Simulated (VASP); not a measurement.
# CsH (h-BN type (invented)) (P6_3/mmc) in VASP: single point with r2SCAN

Aim: the single point of CsH (h-BN type (invented)) with r2SCAN.

Everything below comes from runs of VASP 6.6.1. Logs are shortened: lines on timing, memory, paths and dates and some standing lists are left out, and cuts for length are marked.

**1. The cell of the first run**

The structure is hexagonal, space group P6_3/mmc (No. 194). Conventional cell: a = 5.095 Å, b = 5.095 Å, c = 6.080 Å, α = 90.00°, β = 90.00°, γ = 120.00°. Cs (site symmetry -6m2) has 5 H at 2.94 to 3.04 Å within 3.9 Å. H (site symmetry -6m2) has 5 Cs at 2.94 to 3.04 Å within 3.9 Å.

**2. Single point, r2SCAN**

Input file POSCAR:

```
CsH
1.0
    5.0945864297     -0.0000003097      0.0000000000
   -2.5472929466      4.4120414248      0.0000000000
    0.0000000000      0.0000000000      6.0800395164
Cs H
2 2
Direct
    0.3333333333      0.6666666667      0.2500000000
    0.6666666667      0.3333333333      0.7500000000
    0.6666666667      0.3333333333      0.2500000000
    0.3333333333      0.6666666667      0.7500000000
```

Input file INCAR.step1:

```
  PREC = Accurate
  ENCUT = 520
  ISMEAR = 0
  SIGMA = 0.01
  LREAL = False
  LASPH = True
  NELM = 60
  NBANDS = 18
  GGA = PE
  ALGO = Normal
  EDIFF = 1E-4
  LWAVE = True
  LCHARG = False
```

Input file INCAR.step2:

```
  PREC = Accurate
  ENCUT = 520
  EDIFF = 1E-6
  ISMEAR = 0
  SIGMA = 0.01
  LREAL = False
  LASPH = True
  NELM = 60
  ALGO = Normal
  ISIF = 2
  LWAVE = False
  LCHARG = False
  METAGGA = R2SCAN
  LMIXTAU = True
  NBANDS = 18
  ISTART = 1
```

Input file KPOINTS:

```
Automatic mesh
0
Gamma
  6 6 4
```

Potentials or basis: VASP PAW PBE potentials, release 64 (Cs_sv, H).

The run is started by

```bash
> cat potpaw_PBE.64/Cs_sv/POTCAR potpaw_PBE.64/H/POTCAR > POTCAR
> cp INCAR.step1 INCAR
> mpirun -np 1 vasp_std > vasp.out
> cp INCAR.step2 INCAR
> mpirun -np 1 vasp_std > vasp.out
```

OUTCAR:

```text
PREC = Accurate
   ENCUT = 520
   EDIFF = 1E-6
   ISMEAR = 0
   LREAL = False
   LASPH = True
   NELM = 60
   ISIF = 2
   METAGGA = R2SCAN
   ISTART = 1

 ion  position               nearest neighbor table
   1  0.333  0.667  0.250-
   2  0.667  0.333  0.750-
   3  0.667  0.333  0.250-
   4  0.333  0.667  0.750-

  LATTYP: Found a hexagonal cell.
 ALAT       =     5.0945864297
 C/A-ratio  =     1.1934314199

  Lattice vectors:

 A1 = (   5.0945864297,  -0.0000003097,   0.0000000000)
 A2 = (  -2.5472929466,   4.4120414248,   0.0000000000)
 A3 = (   0.0000000000,   0.0000000000,   6.0800395164)

Analysis of symmetry for initial positions (statically):
=====================================================================
 Subroutine PRICEL returns:
 Original cell was already a primitive cell.

 Routine SETGRP: Setting up the symmetry group for a
 hexagonal supercell.

 Subroutine GETGRP returns: Found 24 space group operations
 (whereof 12 operations were pure point group operations)
 out of a pool of 24 trial point group operations.

The static configuration has the point symmetry D_3d.
 The point group associated with its full space group is D_6h.

Analysis of symmetry for dynamics (positions and initial velocities):
=====================================================================
 Subroutine PRICEL returns:
 Original cell was already a primitive cell.

 Routine SETGRP: Setting up the symmetry group for a
 hexagonal supercell.

 Subroutine GETGRP returns: Found 24 space group operations
 (whereof 12 operations were pure point group operations)
 out of a pool of 24 trial point group operations.

The dynamic configuration has the point symmetry D_3d.
 The point group associated with its full space group is D_6h.

 Subroutine INISYM returns: Found 24 space group operations
 (whereof 12 operations are pure point group operations),
 and found     1 'primitive' translations

----------------------------------------------------------------------------------------

[... 84 lines left out ...]
   ISTART =      1    job   : 0-new  1-cont  2-samecut
   ICHARG =      0    charge: 1-file 2-atom 10-const
   ISPIN  =      1    spin polarized calculation?
   LNONCOLLINEAR =      F non collinear calculations
   LSORBIT =      F    spin-orbit coupling
   LASPH  =      T    aspherical Exc in radial PAW
   ENCUT  =  520.0 eV  38.22 Ry    6.18 a.u.   9.47  9.47 11.30*2*pi/ulx,y,z
   NELM   =     60;   NELMIN=  2; NELMDL=  0     # of ELM steps
   EDIFF  = 0.1E-05   stopping-criterion for ELM
   LREAL  =      F    real-space projection
   EDIFFG = 0.1E-04   stopping-criterion for IOM
   NSW    =      0    number of steps for IOM
   IBRION =     -1    ionic relax: 0-MD 1-quasi-New 2-CG
   NFREE  =      0    steps in history (QN), initial steepest desc. (CG)
   ISIF   =      2    stress and relaxation
   ISYM   =      2    0-nonsym 1-usesym 2-fastsym
   POTIM  = 0.5000    time-step for ionic-motion
   TEBEG  =    0.0;   TEEND  =   0.0 temperature during run
   PSTRESS=    0.0 pullay stress
   NELECT =      20.0000    total number of electrons
   NUPDOWN=      -1.0000    fix difference up-down
   EMIN   =  10.00;   EMAX   =-10.00  energy-range for DOS
   EFERMI =   0.00;   METHOD = LEGACY
   ISMEAR =     0;   SIGMA  =   0.01  broadening in eV -4-tet -1-fermi 0-gaus
   EFERMI_NEDOS =   21; number of points for ismear=-14 and -15
   IALGO  =     38    algorithm
   IMIX   =      4    mixing-type and parameters
     AMIX     =   0.40;   BMIX     =  1.00
     AMIX_MAG =   1.60;   BMIX_MAG =  1.00
  volume/ion in A,a.u.               =      34.17       230.56
  Fermi-wavevector in a.u.,A,eV,Ry     =   0.862713  1.630292 10.126467  0.744274
  Thomas-Fermi vector in A             =   1.980556
   LORBIT       =      0    0 simple, 1 ext, 2 COOP (PROOUT), +10 PAW based schemes
   METAGGA = R2SCAN    functional components
   LHFCALC =     F    Hartree Fock is set to
   AEXX    =    0.0000 exact exchange contribution
   IVDW    =     0    specifies the selected vdW correction
   LEPSILON=     F    determine dielectric tensor
   LRPA    =     F    only Hartree local field effects (RPA)
 non-spin polarized calculation
 Gauss-broadening in eV      SIGMA  =   0.01
  energy-cutoff  :      520.00
  volume of cell :      136.66
 maximum number of plane-waves:      3707
 NGX is ok and might be reduce to    40
   NGX = 19   NGY = 19   NGZ = 23

 number of electron      20.0000003 magnetization

 Free energy of the ion-electron system (eV)
  ---------------------------------------------------
  ext. energy  EPLUGINS =         0.00000000
  ---------------------------------------------------
  free energy    TOTEN  =       -57.72868912 eV

  energy without entropy =      -57.72868912  energy(sigma->0) =      -57.72868912

 E-fermi :  -0.2269     XC(G=0):  -7.1599

 val. band max:       -0.3123396822   @ k =   0.3333   0.3333   0.5000
 cond. band min:       2.8026394551   @ k =   0.3333   0.0000   0.2500
 fundamental gap:      3.1149791373
 Fermi energy:        -0.2268546801

 k-point     1 :       0.0000    0.0000    0.0000
  band No.  band energies     occupation
      1     -22.1720      2.00000
      2     -22.0037      2.00000
      3      -9.0348      2.00000
      4      -8.6405      2.00000
      5      -8.6405      2.00000
      6      -8.3436      2.00000
[... 418 lines left out ...]
      5      -8.6538      2.00000
      6      -8.6538      2.00000
[... 10 lines left out ...]
     17       6.4000      0.00000
     18       6.4000      0.00000

------------------------ aborting loop because EDIFF is reached ----------------------------------------

  FORCE on cell =-STRESS in cart. coord.  units (eV):
  Direction    XX          YY          ZZ          XY          YZ          ZX
  --------------------------------------------------------------------------------------
  -------------------------------------------------------------------------------------
  Total        1.1036909      1.1036909      1.2876956      0.0000000      0.0000000      0.0000000
  in kB       12.9390724     12.9390724     15.0962429      0.0000000      0.0000000      0.0000000
  external PRESSURE =      13.6581293 kB  Pullay stress =       0.0000000 kB

 VOLUME and BASIS-vectors are now :
 -----------------------------------------------------------------------------
  energy-cutoff  :      520.00
  volume of cell :      136.66
      direct lattice vectors                 reciprocal lattice vectors
     5.094586430 -0.000000310  0.000000000     0.196286794  0.113326217  0.000000000
    -2.547292947  4.412041425  0.000000000     0.000000014  0.226652458  0.000000000
     0.000000000  0.000000000  6.080039516     0.000000000  0.000000000  0.164472615

 POSITION                                       TOTAL-FORCE (eV/Angst)
 -----------------------------------------------------------------------------------
      0.00000      2.94136      1.52001         0.000000      0.000000      0.000000
      2.54729      1.47068      4.56003        -0.000000     -0.000000     -0.000000
      2.54729      1.47068      1.52001        -0.000000      0.000000      0.000000
      0.00000      2.94136      4.56003         0.000000      0.000000      0.000000
 -----------------------------------------------------------------------------------
    total drift:                               -0.000000      0.000000     -0.000000

  FREE ENERGIE OF THE ION-ELECTRON SYSTEM (eV)
  ---------------------------------------------------
  free  energy   TOTEN  =       -57.7286891245 eV

  energy  without entropy=      -57.7286891245  energy(sigma->0) =      -57.72868912
```

OUTCAR.step1:

```text
PREC = Accurate
   ENCUT = 520
   ISMEAR = 0
   LREAL = False
   LASPH = True
[... 666 lines left out ...]
      0.00000      2.94136      1.52001         0.000000     -0.000000      0.000000
      2.54729      1.47068      4.56003        -0.000000     -0.000000      0.000000
      2.54729      1.47068      1.52001         0.000000      0.000000     -0.000000
      0.00000      2.94136      4.56003         0.000000      0.000000     -0.000000
 -----------------------------------------------------------------------------------
    total drift:                               -0.000000      0.000000     -0.000000

  FREE ENERGIE OF THE ION-ELECTRON SYSTEM (eV)
  ---------------------------------------------------
  free  energy   TOTEN  =        -8.9228505149 eV

  energy  without entropy=       -8.9228505149  energy(sigma->0) =       -8.92285051
```

Wall time 3 min (1 thread of Intel Xeon Platinum 8259CL at 2.50GHz (Skylake/Cascade Lake), shared host); peak memory 0.3 GiB.

What came out:

```yaml
Free_energy: -57.7287 eV
Pressure: 1.4 GPa
Band_gap_on_the_k_mesh: 3.11 eV, indirect (least direct gap 3.38 eV)
```

Stress tensor (GPa, compression positive):
```
1.29 0.00 0.00
0.00 1.29 0.00
0.00 0.00 1.51
```

Caveat: the PAW data sets were made with another functional, which shifts forces and pressure a little; spin-orbit coupling is left out, which moves the levels of the heavy elements. r2SCAN opens gaps a little over a GGA but as a rule still falls short of measured ones.
